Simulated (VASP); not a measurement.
The input files of a VASP run:

### INCAR
```
SYSTEM=TeO2
PREC=Accurate; ENCUT=560; LREAL=Auto
LASPH=.TRUE.
EDIFF=1E-09; NELM=100; ALGO=Normal
LMAXMIX=4
ISMEAR=0; SIGMA=0.01
GGA=PS
ISIF=2
LWAVE=.FALSE.; LCHARG=.FALSE.
```

File POSCAR:
```
TeO2
1.0
  5.4132060000   0.0000000000   0.0000000000
  0.0000000000   5.6222990000   0.0000000000
  0.0000000000   0.0000000000  12.3005920000
Te O
8 16
direct
  0.5229800000   0.1202600000   0.3835500000
  0.4770200000   0.8797400000   0.6164500000
  0.9770200000   0.8797400000   0.8835500000
  0.0229800000   0.1202600000   0.1164500000
  0.0229800000   0.3797400000   0.6164500000
  0.9770200000   0.6202600000   0.3835500000
  0.4770200000   0.6202600000   0.1164500000
  0.5229800000   0.3797400000   0.8835500000
  0.7206700000   0.4119300000   0.3348400000
  0.2793300000   0.5880700000   0.6651600000
  0.7793300000   0.5880700000   0.8348400000
  0.2206700000   0.4119300000   0.1651600000
  0.2206700000   0.0880700000   0.6651600000
  0.7793300000   0.9119300000   0.3348400000
  0.2793300000   0.9119300000   0.1651600000
  0.7206700000   0.0880700000   0.8348400000
  0.3583800000   0.6660500000   0.9725400000
  0.6416200000   0.3339500000   0.0274600000
  0.1416200000   0.3339500000   0.4725400000
  0.8583800000   0.6660500000   0.5274600000
  0.8583800000   0.8339500000   0.0274600000
  0.1416200000   0.1660500000   0.9725400000
  0.6416200000   0.1660500000   0.5274600000
  0.3583800000   0.8339500000   0.4725400000
```

KPOINTS:
```
Automatic
0
G
5 5 2
0.5 0.5 0.5
```

POTCAR, in this order: Te O (PBE.64 set). Program: vasp_std.

Task: Write an equivalent input for Quantum ESPRESSO's pw.x.

Result: One equivalent input (not run):
```
&CONTROL
  calculation = 'scf'
  pseudo_dir = './pseudo'
  outdir = './out'
  tprnfor = .true.
  tstress = .true.
/
&SYSTEM
  ibrav = 0
  nat = 24
  ntyp = 2
  ecutwfc = 84
  occupations = 'smearing'
  smearing = 'gaussian'
  degauss = 0.000735
  input_dft = 'pbesol'
/
&ELECTRONS
  conv_thr = 7.3e-11
  electron_maxstep = 100
/
ATOMIC_SPECIES
  Te 127.600 Te.upf
  O 15.999 O.upf
CELL_PARAMETERS angstrom
     5.4132060    0.0000000    0.0000000
     0.0000000    5.6222990    0.0000000
     0.0000000    0.0000000   12.3005920
ATOMIC_POSITIONS crystal
  Te   0.5229800  0.1202600  0.3835500
  Te   0.4770200  0.8797400  0.6164500
  Te   0.9770200  0.8797400  0.8835500
  Te   0.0229800  0.1202600  0.1164500
  Te   0.0229800  0.3797400  0.6164500
  Te   0.9770200  0.6202600  0.3835500
  Te   0.4770200  0.6202600  0.1164500
  Te   0.5229800  0.3797400  0.8835500
  O    0.7206700  0.4119300  0.3348400
  O    0.2793300  0.5880700  0.6651600
  O    0.7793300  0.5880700  0.8348400
  O    0.2206700  0.4119300  0.1651600
  O    0.2206700  0.0880700  0.6651600
  O    0.7793300  0.9119300  0.3348400
  O    0.2793300  0.9119300  0.1651600
  O    0.7206700  0.0880700  0.8348400
  O    0.3583800  0.6660500  0.9725400
  O    0.6416200  0.3339500  0.0274600
  O    0.1416200  0.3339500  0.4725400
  O    0.8583800  0.6660500  0.5274600
  O    0.8583800  0.8339500  0.0274600
  O    0.1416200  0.1660500  0.9725400
  O    0.6416200  0.1660500  0.5274600
  O    0.3583800  0.8339500  0.4725400
K_POINTS automatic
  5 5 2 1 1 1
```
The two are equivalent in intent, not identical: the potentials are each code's own (VASP's PAW set, PseudoDojo norm-conserving files in pw.x), so ENCUT and ecutwfc are chosen apart and not converted; conv_thr bounds pw.x's estimated SCF error, while EDIFF bounds the energy change between steps.

The structure comes from a computed database's TeO2 entry; how it stands against other phases isn't given here. The cell was not relaxed at this level. The run is one of a series of settings (EDIFF = 1E-09, ENCUT = 560, KPOINTS 5×5×2 Γ-centred mesh shifted by (0.5, 0.5, 0.5) against the base run), some of them coarse on purpose.
